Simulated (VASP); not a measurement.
Consider the following.

```
CELL_PARAMETERS angstrom
      3.80773     0.00000     0.00000
      0.00000     3.80773     0.00000
      0.00000     0.00000     3.80773
ATOMIC_POSITIONS crystal
  W  0.00000 0.00000 0.00000
  O  0.00000 0.00000 0.50000
  O  0.50000 0.00000 0.00000
  O  0.00000 0.50000 0.00000
```

Calculation: r2SCAN meta-GGA, VASP's PBE PAW potentials (set 64) (plane waves; VASP). Run with 650 eV cut-off, 5×5×5 Γ-centred mesh, Gaussian smearing of 0.050 eV, potentials W_sv O.

**Question.** Give the elastic stiffness tensor with the ions relaxed (GPa, in the frame of the cell).

**Answer.** 
```json
[
 {"": "xx", "xx": "665", "yy": "51.5", "zz": "51.5", "yz": "0.0", "xz": "0.0", "xy": "0.0"},
 {"": "yy", "xx": "51.5", "yy": "665", "zz": "51.5", "yz": "0.0", "xz": "0.0", "xy": "0.0"},
 {"": "zz", "xx": "51.5", "yy": "51.5", "zz": "665", "yz": "0.0", "xz": "0.0", "xy": "0.0"},
 {"": "yz", "xx": "0.0", "yy": "0.0", "zz": "0.0", "yz": "74.4", "xz": "0.0", "xy": "0.0"},
 {"": "xz", "xx": "0.0", "yy": "0.0", "zz": "0.0", "yz": "0.0", "xz": "74.4", "xy": "0.0"},
 {"": "xy", "xx": "0.0", "yy": "0.0", "zz": "0.0", "yz": "0.0", "xz": "0.0", "xy": "74.4"}
]
```

**Question.** Estimate the Hill bulk modulus, Hill shear modulus, Young's modulus, Poisson's ratio.

**Answer.** 
```
Item                  Value
------------------  -------
Hill bulk modulus   256 GPa
Hill shear modulus  137 GPa
Young's modulus     349 GPa
Poisson's ratio       0.273
```

The structure comes from a computed database's WO3 entry (Pm-3m); how it stands against other phases isn't given here. It was relaxed first.
